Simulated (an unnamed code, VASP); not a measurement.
# Cross-check of ZrPtSe2S2 (1T-PtSSe under 1T-ZrSSe, AC) between VASP and the unnamed code, part 2 of 2

One calculation is typed for both programs; each brings its own data sets. How far apart do they land? Of the first pair: The structure shown is the start of the unnamed-code relaxation below; VASP solves that cell, so the two are compared at the walk's first step.

VASP 6.6.1 and the unnamed code.

So far: Set-up; the unnamed code: relaxation, PBE with D3(BJ); VASP: single point, PBE with D3(BJ), start cell, pair 1.

## 3. VASP: single point, PBE with D3(BJ), start cell, pair 1 (continued)

Level of this step: PBE with D3(BJ); plane waves and PAW (Se, Pt, S, Zr_sv) (VASP).

Numbers of over 12 decimals in the logs are rounded to 6 here.

From OUTCAR (step 3):

```text
ion  position               nearest neighbor table
   1  0.667  0.333  0.412-   3 2.46   3 2.46   3 2.46
   2  0.333  0.667  0.519-   6 2.78   6 2.78   6 2.78
   3  0.000  0.000  0.437-   4 2.32   4 2.32   4 2.32   1 2.46   1 2.46   1 2.46
   4  0.333  0.667  0.456-   3 2.32   3 2.32   3 2.32
   5  0.000  0.000  0.588-   6 2.63   6 2.63   6 2.63
   6  0.667  0.333  0.556-   5 2.63   5 2.63   5 2.63   2 2.78   2 2.78   2 2.78

  LATTYP: Found a hexagonal cell.
 ALAT       =     3.7000000000
 C/A-ratio  =    12.9661256757

 Subroutine GETGRP returns: Found  6 space group operations
 (whereof  6 operations were pure point group operations)

The static configuration has the point symmetry C_3v.

 Found     19 irreducible k-points:

   k-points           NKPTS =     19   k-points in BZ     NKDIM =     19   number of bands    NBANDS=     29

   dimension x,y,z NGX =    24 NGY =   24 NGZ =  320
   dimension x,y,z NGXF=    48 NGYF=   48 NGZF=  640

   ENCUT  =  400.0 eV  29.40 Ry    5.42 a.u.   6.03  6.03 78.23*2*pi/ulx,y,z

   NELECT =      46.0000    total number of electrons

 k-points in reciprocal lattice and weights: Automatic mesh
   0.00000000  0.00000000  0.00000000       0.007
   0.08333333  0.00000000  0.00000000       0.042
   0.16666667  0.00000000  0.00000000       0.042
   0.25000000  0.00000000  0.00000000       0.042
   0.33333333  0.00000000  0.00000000       0.042
   0.41666667  0.00000000  0.00000000       0.042
   0.50000000  0.00000000  0.00000000       0.021
   0.08333333  0.08333333  0.00000000       0.042
   0.16666667  0.08333333  0.00000000       0.083
[...]
0.33333333  0.25000000  0.00000000       0.083
   0.33333333  0.33333333  0.00000000       0.014

 dipolmoment           0.000000      0.000000      0.079476 electrons x Angstroem

 average (electrostatic) potential at core
       1 -61.9284       2 -60.2696       3 -78.1487       4 -95.2393       5 -93.6639
       6 -87.2732

 E-fermi :  -2.5731

 k-point     1 :       0.0000    0.0000    0.0000
  band No.  band energies     occupation
    ...
     19      -4.1449      2.00000
     20      -4.1449      2.00000
     21      -3.3137      2.00000
     22      -2.7364      1.92657
     23      -2.7364      1.92657
     24      -1.5019      0.00000
     25      -1.5019      0.00000
     26      -1.1465      0.00000
     27      -0.3325      0.00000
     28      -0.3325      0.00000
    ...

 k-point     2 :       0.0833    0.0000    0.0000
  band No.  band energies     occupation
    ...
     19      -4.1656      2.00000
     20      -4.1544      2.00000
     21      -3.2774      2.00000
     22      -3.1064      1.99995
     23      -2.9483      1.99890
     24      -1.4861      0.00000
     25      -1.2698      0.00000
     26      -0.9848      0.00000
     27      -0.7924      0.00000
     28      -0.4789      0.00000
    ...

 k-point     3 :       0.1667    0.0000    0.0000
  band No.  band energies     occupation
    ...
     19      -4.2854      2.00000
     20      -4.2749      2.00000
     21      -4.1017      2.00000
     22      -3.3030      2.00000
     23      -2.9108      1.99767
     24      -1.6959      0.00000
     25      -1.6333      0.00000
     26      -0.8792      0.00000
     27      -0.7018      0.00000
     28      -0.6244      0.00000
    ...

 Edisp (eV)   -1.94553

  Total       1.79722     1.79722     1.12366     0.00000    -0.00000     0.00000
  in kB       5.06250     5.06250     3.16518     0.00000    -0.00000     0.00000
  external pressure =        4.43 kB  Pullay stress =        0.00 kB

  energy-cutoff  :      400.00
  volume of cell :      568.78
      direct lattice vectors                 reciprocal lattice vectors
     3.700000000  0.000000000  0.000000000     0.270270270  0.156040613  0.000000000
    -1.850000000  3.204294000  0.000000000     0.000000000  0.312081226  0.000000000
     0.000000000  0.000000000 47.974665000     0.000000000  0.000000000  0.020844335

 POSITION                                       TOTAL-FORCE (eV/Angst)
 -----------------------------------------------------------------------------------
      1.85000      1.06810     19.75000        -0.000000      0.000000     -1.285962
     -0.00000      2.13620     24.92241         0.000000     -0.000000      1.583039
      0.00000      0.00000     20.97798         0.000000     -0.000000     -1.659400
     -0.00000      2.13620     21.87241         0.000000     -0.000000      2.610315
      0.00000      0.00000     28.22466         0.000000     -0.000000     -1.201083
      1.85000      1.06810     26.69709        -0.000000      0.000000     -0.046909
 -----------------------------------------------------------------------------------
    total drift:                               -0.000001     -0.000000      0.000047

  FREE ENERGIE OF THE ION-ELECTRON SYSTEM (eV)
  ---------------------------------------------------
  free  energy   TOTEN  =       -36.4622716757 eV

  energy  without entropy=      -36.4611262623  energy(sigma->0) =      -36.46169897

 vacuum level on the upper side and lower side of the slab         3.101         1.889

 total charge
# of ion       s       p       d       tot
------------------------------------------
    1        1.486   2.280   0.071   3.837
    2        1.474   2.342   0.028   3.843
    3        0.723   0.847   8.073   9.643
    4        1.359   2.311   0.000   3.670
    5        1.347   2.370   0.000   3.717
    6        2.162   6.002   1.397   9.561
--------------------------------------------------
tot          8.551  16.152   9.569  34.272

[... 3 further parts left out ...]
```

## 4. Comparison

Known differences besides the potentials themselves: the unnamed code cuts the interaction across the vacuum, VASP repeats the sheet with a dipole correction (LDIPOL); the data sets hold 74 valence electrons in the unnamed code (on its default PAW (the set named soft_2) files) and 46 in VASP; the cutoff is 420 eV in the unnamed code and 400 eV in VASP. Total energies have different zeros and are not compared.

Forces (eV/Å; atoms numbered as in POSCAR):

```csv
atom,"unnamed code x, y, z","VASP x, y, z"
Se1,"0.000, 0.000, -1.288","0.000, 0.000, -1.286"
Se2,"0.000, 0.000, 1.594","0.000, 0.000, 1.583"
Pt3,"0.000, 0.000, -1.681","0.000, 0.000, -1.659"
S4,"0.000, 0.000, 2.636","0.000, 0.000, 2.610"
S5,"0.000, 0.000, -1.210","0.000, 0.000, -1.201"
Zr6,"0.000, 0.000, -0.051","0.000, 0.000, -0.047"
```

The forces differ by 8.7 meV/Å r.m.s., which is 0.9 % of the r.m.s. force of 0.918 eV/Å (both taken over all components). Where the cell holds vacuum, a pressure given here is an average over it and none of the material.

## 5. The unnamed code: relaxation, PBE with D3(BJ)

This run makes the geometry at which the two programs are then compared.

The structure compared here is the end of the unnamed-code relaxation.

This is the run of step 2 again, met here at its other cell.

## 6. VASP: single point, PBE with D3(BJ), relaxed cell, pair 2

The same cell, functional, mesh and smearing now go to VASP, with its own data sets.

INCAR reads:

```
SYSTEM = ZrPtSe2S2
PREC = Accurate
ENCUT = 400
EDIFF = 1E-06
NELM = 120
ISMEAR = -1
SIGMA = 0.05
LREAL = .FALSE.
ALGO = Normal
GGA = PE
IVDW = 12
NBANDS = 29
LASPH = .TRUE.
LORBIT = 11
LWAVE = .FALSE.
LCHARG = .FALSE.
ISIF = 2
LDIPOL = .TRUE.
IDIPOL = 3
DIPOL = 0.5 0.5 0.495
LVHAR = .TRUE.
GGA_COMPAT = .FALSE.
EFERMI = MIDGAP
NELMDL = -8
KPAR = 2
```

POSCAR reads:

```
ZrPtSe2S2
1.0
    3.6579548745      0.0000000000      0.0000000000
   -1.8289774373      3.1678818472      0.0000000000
    0.0000000000      0.0000000000     47.9746654271
Se Pt S Zr
2 1 2 1
Direct
    0.6666666667      0.3333333333      0.4026408704
    0.3333333333      0.6666666667      0.5272968623
    0.0000000000      0.0000000000      0.4303965293
    0.3333333333      0.6666666667      0.4553060342
    0.0000000000      0.0000000000      0.5916097070
    0.6666666667      0.3333333333      0.5619119135
```

KPOINTS reads:

```
Automatic mesh
0
Gamma
12 12 1
0 0 0
```

PAW data sets: Se, Pt, S and Zr_sv (PBE family, release 64).

Launch:

```sh
$ mpirun -np 2 vasp_std
```

The log of the run:

```text
[... set-up lines as in an earlier step ...]
 entering main loop
       N       E                     dE             d eps       ncg     rms          rms(c)
DAV:   1     0.353191037699E+03    0.35319E+03   -0.15450E+04  1318   0.960E+02
DAV:   2     0.102203398490E+02   -0.34297E+03   -0.33380E+03  1636   0.228E+02
DAV:   3    -0.360975195600E+02   -0.46318E+02   -0.45639E+02  1597   0.852E+01
DAV:   4    -0.381331703308E+02   -0.20357E+01   -0.20136E+01  1775   0.166E+01
[...]
DAV:  27    -0.352701967601E+02   -0.16592E-05   -0.39375E-08   721   0.565E-04    0.147E-04
DAV:  28    -0.352701982643E+02   -0.15043E-05   -0.44355E-08   726   0.466E-04    0.591E-05
DAV:  29    -0.352701986615E+02   -0.39722E-06   -0.11224E-08   716   0.282E-04
   1 F= -.37155202E+02 E0= -.37155099E+02  d E =-.204967E-03
```

From OUTCAR (step 6):

```text
 Edisp (eV)   -1.88500

  Total      -0.10644    -0.10644    -0.05606     0.00000     0.00000    -0.00000
  in kB      -0.30676    -0.30676    -0.16155     0.00000     0.00000    -0.00000
  external pressure =       -0.26 kB  Pullay stress =        0.00 kB

 POSITION                                       TOTAL-FORCE (eV/Angst)
 -----------------------------------------------------------------------------------
      1.82898      1.05596     19.31656        -0.000000      0.000000      0.002459
     -0.00000      2.11192     25.29689         0.000000      0.000000     -0.018127
      0.00000      0.00000     20.64813         0.000000      0.000000      0.025560
     -0.00000      2.11192     21.84315        -0.000000      0.000000     -0.028549
      0.00000      0.00000     28.38228         0.000000     -0.000000      0.012592
      1.82898      1.05596     26.95754        -0.000000      0.000000      0.006065
 -----------------------------------------------------------------------------------
    total drift:                               -0.000001     -0.000000      0.000139

  FREE ENERGIE OF THE ION-ELECTRON SYSTEM (eV)
  ---------------------------------------------------
  free  energy   TOTEN  =       -37.1552016914 eV

  energy  without entropy=      -37.1549967240  energy(sigma->0) =      -37.15509921

[... 1 part as in an earlier step ...]

[... 2 further parts left out ...]
[key lines of the parts left out:]
E-fermi :  -2.5956
```

## 7. Side by side

What differs besides the data sets and the points named for the pairs above, as far as they apply: the data sets hold 74 valence electrons in the unnamed code (on its default PAW (the set named soft_2) files) and 46 in VASP. Total energies have different zeros and are not compared.

Both answers:

| quantity | unnamed code | VASP | difference |
| --- | --- | --- | --- |
| gap on the k mesh (eV) | 0.498 | 0.495 | +0.002 |

The largest component of a force difference here is 31 meV/Å. A gap on the mesh is an upper bound, since the band edges may lie between its points; neither run holds spin-orbit coupling, which can move the band edges of a compound of Pt. Where the cell holds vacuum, a pressure given here is an average over it and none of the material.

## 8. Results

```yaml
r_m_s_force_difference_single_point_pbe_with_d3_bj_start_cell_pair_1: 0.94 % of the r.m.s. force
difference_in_gap_on_the_k_mesh_single_point_pbe_with_d3_bj_relaxed_cell_pair_2: 0.0023 eV
r_m_s_force_difference_single_point_pbe_with_d3_bj_relaxed_cell_pair_2: 11 meV/Å
```

**Reading.** The r.m.s. force difference is 11 meV/Å (single point, PBE with D3(BJ), relaxed cell, pair 2), within the 12 meV/Å picked in this series as the mark of a large difference. The data sets hold unlike numbers of valence electrons (74 in the unnamed code and 46 in VASP), so part of the differences may come from the potentials. How closely two codes agree says nothing of how well the functional describes the real material.

[Lines on the potential files, build, host, timing and source positions are cut from VASP's logs without a mark.]

[Logs are printed without paths, hosts, clocks, repeated set-up lines and the standing remarks that a program may print on its own settings, such as how far it seeks lower states.]

[Hosts, paths, dates, database ids (printed as entryN), source tags and the programs' standing remarks are cut or masked in the printed files.]

[VASP runs that did not converge can be left out without a line of their own.]
